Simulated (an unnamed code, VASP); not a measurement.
## Ga2PtSeS4 (1T-PtSSe under alpha-Ga2S3 ferroelectric layer, AC) in two plane-wave programs

One calculation is typed for both programs; each brings its own data sets. How far apart do they land? Of the first pair: The structure shown is the start of the unnamed-code relaxation below; VASP solves that cell, so the two are compared at the walk's first step.

Calculated with the unnamed code; plane waves, with VASP 6.6.1 beside it; PBE with D3(BJ).

## 1. Starting point

The cell holds 8 atoms: 1 Se, 1 Pt, 4 S and 2 Ga. Its edges and angles: a = 3.655 Å, b = 3.655 Å, c = 53.627 Å, α = 90.0°, β = 90.0°, γ = 120.0°. Vacuum lies along c.

## 2. The unnamed code: relaxation, PBE with D3(BJ)

The unnamed code runs on its default PAW (the set named soft_2) files.

The two programs are compared at the cell with which this relaxation starts, whose forces are those of its first step.

File input.yaml:

```yaml
crystal:
  lattice:
    - [3.655, 0.0, 0.0]
    - [-1.8275, 3.1653228508, 0.0]
    - [0.0, 0.0, 53.6266931341]
  atoms:
    - { symbol: Se, position: [0.6666666667, 0.3333333333, 0.394393142] }
    - { symbol: Pt, position: [0.0, 0.0, 0.4172918215] }
    - { symbol: S, position: [0.3333333333, 0.6666666667, 0.4339705898] }
    - { symbol: S, position: [0.6666666667, 0.3333333333, 0.4899128794] }
    - { symbol: Ga, position: [0.0, 0.0, 0.5109379428] }
    - { symbol: S, position: [0.0, 0.0, 0.5532676086] }
    - { symbol: Ga, position: [0.3333333333, 0.6666666667, 0.5822975707] }
    - { symbol: S, position: [0.6666666667, 0.3333333333, 0.605606858] }
  periodic: [true, true, false]
kpoints:
  mp_grid: { grid: [12, 12, 1] }
hamiltonian:
  xc: pbe
  dispersion: d3bj
scf:
  occupations: { method: fermi_dirac, width: 0.05 }
  convergence: { dr2_threshold: 1.0e-09 }
relax:
  f_tol: 0.004
  max_steps: 90
  cell: {}
output:
  write_potential: true
  write_density: true
  volumetric_format: npy
```

Started as:

```bash
> dft run input.yaml --threads 4 --pin off --max-ram 6144MiB --backend cpu --events-out ev --progress --plain --runs-dir out
```

Numbers of over 12 decimals in the logs are rounded to 6 here.

Log:

```text
Warning: relax.cell: scf.convergence.dr2_threshold = 1e-9 eV is looser than the 1.75890728231e-10 eV advised for a relaxation that steers and ends on the stress (1e-10 eV for each atom of the cell: 8, times the square of relax.cell.stress_2d_tol = 0.05 N/m over 21.3 Å (the atoms' height at the walk's start and 5 Å past either face), 2.344e-2 GPa, over a crystal's default 0.05). What an SCF threshold leaves in a stress goes as its square root, and in the free energy as the threshold itself, and one threshold admits the most on a small cell: [figures from the program's tests cut] Set scf.convergence.dr2_threshold to 1.75890728231e-10 eV or tighter. [rest of the remark cut]
Engine: dft, x86_64-unknown-linux-gnu
Pseudopotentials: kind: paw
Pseudopotential: Se, paw, valence charge 16, recommended cutoff 420 eV (normal), Se.paw
Pseudopotential: Pt, paw, valence charge 18, recommended cutoff 420 eV (normal), Pt.paw
Pseudopotential: S, paw, valence charge 6, recommended cutoff 420 eV (normal), S.paw
Pseudopotential: Ga, paw, valence charge 13, recommended cutoff 420 eV (normal), Ga.paw
Functional definition: PBE
  parameter kappa = 0.804
  parameter beta = 0.066725
  exchange = pbe_x(kappa = kappa, mu = beta*pi^2/3)
  correlation = pbe_c(beta = beta)
Crystal: 8 atoms, lattice volume = 620.421 Å³
Basis set: ecut = 420 eV, 11891 PW (Γ), exchange–correlation on 50×50×720 points (8 copies of the dense FFT grid, shifted against one another)
Bands: 51, of which v1, the nominal top of the filled ones, is band 42 counted from 1 (41 counted from 0)
Symmetry: 6 space group operations
Space group: P3m1 (ITA 156), of the structure as read, at distance tolerance 8.5e-5 Å
k-points: 19 of 144 (time reversal used)
Non-local potential: Se, projectors of the file, l = 0: 2, l = 1: 2, l = 2: 3, l = 3: 1
Non-local potential: Pt, projectors of the file, l = 0: 3, l = 1: 2, l = 2: 2, l = 3: 1
Non-local potential: S, projectors of the file, l = 0: 2, l = 1: 2, l = 2: 2
Non-local potential: Ga, projectors of the file, l = 0: 2, l = 1: 2, l = 2: 3, l = 3: 1
PAW form: soft (Blöchl's): semilocal exchange-correlation on the pseudo side does not see the compensation charge
PAW one-centre angular grid: Se, 590 points (default); XC on 64 Gauss nodes
PAW one-centre angular grid: Pt, 590 points (default); XC on 64 Gauss nodes
PAW one-centre angular grid: S, 110 points (default); XC on 64 Gauss nodes
PAW one-centre angular grid: Ga, 590 points (default); XC on 64 Gauss nodes
Initial density: superposition of atomic densities (neutral atoms: chi_scale 0, normalization atom), corrected by the library's trained network
Initial wavefunctions: pseudopotential atomic-orbital guess
Functional: x = pbe(κ = 0.804, μ = 0.219515), c = pbe(β = 0.066725)
SCF iter   1: F=—  HF=-29172.053460 eV  |F-HF|=—  |Δ(HF+E_count)|=         —  Δρ=1.73e-3  dr2=1.51e-1  ethr=1.77e-3  ⟨swp⟩=16.7  Hψ=6685  notcnv=0  defer=12
preconditioner: auto → Resta (q_TF=auto, 1.955 Å⁻¹)  ε∞=2.0  [insulator: Δε(μ)=1.095 eV  Ē_g=12.215 eV  σ=0.050 eV  W_gap=1.00  n_scr=32 (ndim 8)  ℏωp=12.1 eV  f_vac=0.722  D(μ)=0.00/eV (n_scr^D=0)  ε∞_Penn≈2.0  vacuum switching on, ρ_ref=1.1e-2 e/Å³]
SCF iter   2: F=—  HF=-29172.085368 eV  |F-HF|=—  |Δ(HF+E_count)|=   3.19e-2  Δρ=2.86e-3  dr2=1.95e0  ethr=1.80e-4  ⟨swp⟩=5.0  Hψ=2318  notcnv=0  defer=60  recentre
preconditioner: auto → LDOS  [metal: Δε(μ)=0.011 eV  Ē_g=12.003 eV  σ=0.050 eV  W_gap=0.05  n_scr=32 (ndim 8)  ℏωp=12.1 eV  f_vac=0.722  D(μ)=2.29/eV (n_scr^D=12)  β→1.0]
SCF iter   3: F=—  HF=-29172.046787 eV  |F-HF|=—  |Δ(HF+E_count)|=   3.86e-2  Δρ=1.22e-3  dr2=8.77e-2  ethr=1.80e-4  ⟨swp⟩=4.2  Hψ=1686  notcnv=0  defer=37
SCF iter   4: F=—  HF=-29172.039401 eV  |F-HF|=—  |Δ(HF+E_count)|=   7.39e-3  Δρ=6.30e-4  dr2=3.08e-2  ethr=1.04e-4  ⟨swp⟩=2.5  Hψ=1361  notcnv=0  defer=51
SCF iter   5: F=—  HF=-29172.037505 eV  |F-HF|=—  |Δ(HF+E_count)|=   1.90e-3  Δρ=2.81e-4  dr2=6.71e-3  ethr=3.66e-5  ⟨swp⟩=2.2  Hψ=1221  notcnv=0  defer=51
SCF iter   6: F=—  HF=-29172.037146 eV  |F-HF|=—  |Δ(HF+E_count)|=   3.59e-4  Δρ=1.75e-4  dr2=2.51e-3  ethr=7.99e-6  ⟨swp⟩=2.7  Hψ=1312  notcnv=0  defer=51
SCF iter   7: F=—  HF=-29172.037017 eV  |F-HF|=—  |Δ(HF+E_count)|=   1.29e-4  Δρ=1.52e-4  dr2=4.02e-4  ethr=2.99e-6  ⟨swp⟩=3.2  Hψ=1749  notcnv=0  defer=51
[...]
Crystal: 8 atoms, lattice volume = 607.789 Å³
iter 1 solved again at ethr=2.32e-9 eV; its pass at ethr=3.10e-3 eV (dr2=1.95e-6 eV) is discarded
SCF iter   1: F=—  HF=-29172.810263 eV  |F-HF|=—  |Δ(HF+E_count)|=         —  Δρ=1.67e-5  dr2=1.96e-6  ethr=2.32e-9  ⟨swp⟩=3.7  Hψ=4422  notcnv=0
preconditioner: auto → Resta (q_TF=auto, 1.962 Å⁻¹)  ε∞=2.0  [insulator: Δε(μ)=0.915 eV  Ē_g=12.109 eV  σ=0.050 eV  W_gap=1.00  n_scr=32 (ndim 8)  ℏωp=12.2 eV  f_vac=0.724  D(μ)=0.00/eV (n_scr^D=0)  ε∞_Penn≈2.0  vacuum switching on, ρ_ref=1.1e-2 e/Å³]
SCF iter   2: F=—  HF=-29172.810261 eV  |F-HF|=—  |Δ(HF+E_count)|=   2.40e-6  Δρ=1.11e-5  dr2=2.88e-6  ethr=2.32e-9  ⟨swp⟩=2.9  Hψ=1517  notcnv=0
[...]
SCF iter   5: F=—  HF=-29172.810260 eV  |F-HF|=—  |Δ(HF+E_count)|=   3.52e-8  Δρ=1.31e-6  dr2=1.42e-8  ethr=4.64e-10  ⟨swp⟩=2.0  Hψ=1044  notcnv=0
SCF iter   6: F=—  HF=-29172.810260 eV  |F-HF|=—  |Δ(HF+E_count)|=   2.74e-9  Δρ=5.34e-7  dr2=1.76e-9  ethr=1.69e-11  ⟨swp⟩=3.2  Hψ=1837  notcnv=0
SCF iter   7: F=-29172.810260 eV  HF=-29172.810260 eV  |F-HF|=1.75e-10  |Δ(HF+E_count)|=  1.38e-10  Δρ=2.39e-7  dr2=4.42e-10  ethr=1.19e-12  ⟨swp⟩=11.0  Hψ=7389  notcnv=0
SCF 7 converged in 7 iterations: F = -29172.810260 eV  dr2 = 4.42e-10
relax step   7: F+E_penalty+E_count = -29172.81026046 eV  Δ(F+E_penalty+E_count) = -4.483e-6 eV  max|allowed force component| = 3.593e-3 eV/Å  Δτ_max = 0.0005 Å  P = +0.000 N/m  Ω = 607.789 Å³  energy of the carried Pulay correction = +6.905e-4 eV  fix = [c, alpha, beta]  reactions: c +0.000 N/m  (7 SCF iters, accepted)
Initial wavefunctions: pseudopotential atomic-orbital guess (no wavefunctions were taken with the density)
iter 1 solved again at ethr=2.83e-7 eV; its pass at ethr=3.10e-3 eV (dr2=2.38e-4 eV) is discarded
SCF iter   1: F=—  HF=-29172.809546 eV  |F-HF|=—  |Δ(HF+E_count)|=         —  Δρ=1.49e-5  dr2=3.17e-7  ethr=2.83e-7  ⟨swp⟩=5.6  Hψ=10787  notcnv=0
preconditioner: auto → Resta (q_TF=auto, 1.962 Å⁻¹)  ε∞=2.0  [insulator: Δε(μ)=0.915 eV  Ē_g=12.110 eV  σ=0.050 eV  W_gap=1.00  n_scr=32 (ndim 8)  ℏωp=12.2 eV  f_vac=0.724  D(μ)=0.00/eV (n_scr^D=0)  ε∞_Penn≈2.0  vacuum switching on, ρ_ref=1.1e-2 e/Å³]
SCF iter   2: F=—  HF=-29172.809599 eV  |F-HF|=—  |Δ(HF+E_count)|=   5.32e-5  Δρ=9.69e-6  dr2=1.83e-7  ethr=3.77e-10  ⟨swp⟩=4.2  Hψ=3021  notcnv=0
SCF iter   3: F=—  HF=-29172.809599 eV  |F-HF|=—  |Δ(HF+E_count)|=   7.34e-8  Δρ=1.55e-6  dr2=1.67e-8  ethr=2.18e-10  ⟨swp⟩=2.2  Hψ=1676  notcnv=0
SCF iter   4: F=—  HF=-29172.809599 eV  |F-HF|=—  |Δ(HF+E_count)|=   9.52e-9  Δρ=8.34e-7  dr2=3.26e-8  ethr=1.98e-11  ⟨swp⟩=3.1  Hψ=2333  notcnv=0
SCF iter   5: F=—  HF=-29172.809599 eV  |F-HF|=—  |Δ(HF+E_count)|=   2.60e-9  Δρ=4.00e-7  dr2=2.27e-9  ethr=1.98e-11  ⟨swp⟩=2.7  Hψ=1262  notcnv=0
SCF iter   6: F=-29172.809599 eV  HF=-29172.809599 eV  |F-HF|=5.31e-10  |Δ(HF+E_count)|=  6.91e-11  Δρ=1.86e-7  dr2=6.68e-10  ethr=1.19e-12  ⟨swp⟩=17.0  Hψ=8073  notcnv=0
SCF 8 converged in 6 iterations: F = -29172.809599 eV  dr2 = 6.68e-10
relax step   8: F+E_penalty+E_count = -29172.80959904 eV  Δ(F+E_penalty+E_count) = +6.614e-4 eV  max|allowed force component| = 3.621e-3 eV/Å  Δτ_max = 0.0000 Å  P = -0.001 N/m  Ω = 607.789 Å³  fix = [c, alpha, beta]  reactions: c -0.000 N/m  stress off target by 6.19e-4 N/m on what of the cell is left free  SCF on the basis re-selected at this cell (its energy is not comparable with the rows above)  (6 SCF iters)
basis re-selected at this cell: Δ(F+E_penalty+E_count) = +6.614e-4 eV, ΔP = -0.001 N/m vs the last step (what re-selecting the basis moved, of the pressure what is left beyond the Pulay correction that the steps carried, after the strain that the cell walked since its last selection, with what the two solves' SCF thresholds leave and, on support functions, any second-order correction that the steps lacked; it is no m [...]
SCF converged after 6 iterations
Free energy (F): -29172.809599 eV
Harris-Foulkes:  -29172.809599 eV  (|F-HF|=5.31e-10)
Internal energy: -29172.809581 eV  (E = F + TS)
E sigma→0 (E₀):  -29172.809590 eV
Entropy (-TS):   -0.000018 eV (-0.002 meV/atom)
Fermi energy:    -5.415796 eV
--- Per-component energies (eV) ---
  E_band       = -2030.773272
  E_kinetic    = 1413.325519
  E_local      = -505775.998642  (includes V_loc(G=0)·N_el)
  E_nonlocal   = 573.153269
  E_hartree    = 251773.890175
  E_xc         = -890.737408
  E_vxc        = -864.586084  (∫ρ·V_xc dr)
  E_paw        = -17751.329833  (= ΣΔE_a)
  E_vpaw       = -924.449049  (= ΣTr[D̂ρ^β])
  E_aug_tail   = -0.000608  (compensation charges beyond the density's cutoff)
  E_ewald      = 241487.302672
  E_disp       = -2.414725  (pairwise vdW)
  E_smearing   = -0.000018  (= −TS)
  E_closure    = -0.000000  (closes the sum)
  Σ components = -29172.809599   (vs F -29172.809599, Δ=0.00e0)
--- Forces (eV/Å), atoms counted from 1 ---
  atom   1  Se     0.00000000    -0.00000000    -0.00141699
  atom   2  Pt    -0.00000000     0.00000000     0.00180984
  atom   3  S     -0.00000000     0.00000000    -0.00052698
  atom   4  S     -0.00000000     0.00000000    -0.00087768
  atom   5  Ga     0.00000000    -0.00000000     0.00105238
  atom   6  S     -0.00000000     0.00000000    -0.00137197
  atom   7  Ga     0.00000000     0.00000000     0.00362155
  atom   8  S      0.00000000    -0.00000000    -0.00228510
  max |Σ_I F_I| component: 5.06e-6 eV/Å
--- 2D stress c σ (N/m, compression-positive) ---
       -0.000619      -0.000000      -0.000000
       -0.000000      -0.000619      -0.000000
       -0.000000      -0.000000      -0.000000
  P = ½ c Tr σ = -0.0006 N/m
--- Band table (eV; the first three rows and the last of 19) ---
  k-point 0: bands = [... 38 lower, -6.1849, -6.1849, -6.0781, -6.0781, -3.9947, -3.4984, -3.4984, -2.8239, ... 5 higher]
  k-point 1: bands = [... 38 lower, -6.4857, -6.3033, -6.2129, -5.9204, -3.9969, -3.6153, -3.6046, -2.5133, ... 5 higher]
  k-point 2: bands = [... 38 lower, -6.7048, -6.6232, -6.2536, -5.8725, -4.7314, -3.8322, -3.1766, -2.3578, ... 5 higher]
  k-point 18: bands = [... 38 lower, -7.7443, -7.5622, -7.3362, -6.2533, -4.9571, -4.2982, -3.2418, -2.6058, ... 5 higher]
  the weakly bound empty levels are not read free of the cell's end (no_gap_told)
--- Relaxed structure (7 steps of the walk, 7 accepted, 1 SCFs on fresh bases) ---
  F+E_penalty+E_count = -29172.80959904 eV   max|allowed force component| = 3.621e-3 eV/Å   (the final SCF, on the basis selected at the relaxed cell)
  cell:  # Å, volume = 607.7891 Å³
    - [3.617601, 0, 0]
    - [-1.808800, 3.132934, 0]
    - [0, 0, 53.6266931341]
  atoms:
    - { symbol: Se, position: [0.666667, 0.333333, 0.392401] }
    - { symbol: Pt, position: [-3.1179716231842835e-17, -1.8503717076816684e-17, 0.417788] }
    - { symbol: S, position: [0.333333, 0.666667, 0.440287] }
    - { symbol: S, position: [0.666667, 0.333333, 0.491508] }
    - { symbol: Ga, position: [-3.221091791484556e-17, -1.8503717076816684e-17, 0.511008] }
    - { symbol: S, position: [-3.522084053026916e-17, -1.8503717076816684e-17, 0.552096] }
    - { symbol: Ga, position: [0.333333, 0.666667, 0.580644] }
    - { symbol: S, position: [0.666667, 0.333333, 0.601946] }
```

Wall time 5.4 min (4 threads of AMD EPYC (Zen 3), shared host); peak memory 1.3 GiB.

(Continued in part 2 of 2.)

[Lines on the potential files, build, host, timing and source positions are cut from VASP's logs without a mark.]

[Logs are printed without paths, hosts, clocks, repeated set-up lines and the standing remarks that a program may print on its own settings, such as how far it seeks lower states.]

[Hosts, paths, dates, database ids (printed as entryN), source tags and the programs' standing remarks are cut or masked in the printed files.]

[VASP runs that did not converge can be left out without a line of their own.]
